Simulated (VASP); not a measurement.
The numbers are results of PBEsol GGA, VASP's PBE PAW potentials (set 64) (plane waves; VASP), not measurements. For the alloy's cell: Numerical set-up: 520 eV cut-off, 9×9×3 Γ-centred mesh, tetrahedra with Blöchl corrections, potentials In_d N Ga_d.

```
end member         E (eV/atom)  V (Å³/atom)  gap (eV)
-----------------  -----------  -----------  --------
GaN (zinc blende)      -6.5613        11.36      1.73
InN (zinc blende)      -5.7788        15.52      0.00
```

An ordered cell with a fraction 0.50 of the second end member relaxes to

```xyz
8
Lattice="0.0000 2.3681 2.3681 2.3681 0.0000 2.3681 9.5328 9.5328 -0.0606" Properties=species:S:1:pos:R:3 pbc="T T T"
In     9.4636     9.4636     0.0086
In     4.8086     4.8086     4.6636
N      1.2076     1.2076     1.1604
N      3.7102     3.7102     1.0259
N      5.9544     5.9544     1.1497
N      8.2116     8.2116     1.2607
Ga     7.1858     7.1858     4.6544
Ga     7.0769     7.0769     0.0273
```

Unless said otherwise, spin-orbit coupling is left out, though it shifts the bands of the heavy elements here.

**Question.** Estimate the mixing energy, the deviation from a linear volume and the gap.

**Answer.** Its energy is -6.0935 eV/atom, so the mixing energy is 76 meV/atom. The volume of 13.41 Å³/atom lies -0.2 % from the linear mean. The cell is gapped, 0.09 eV.
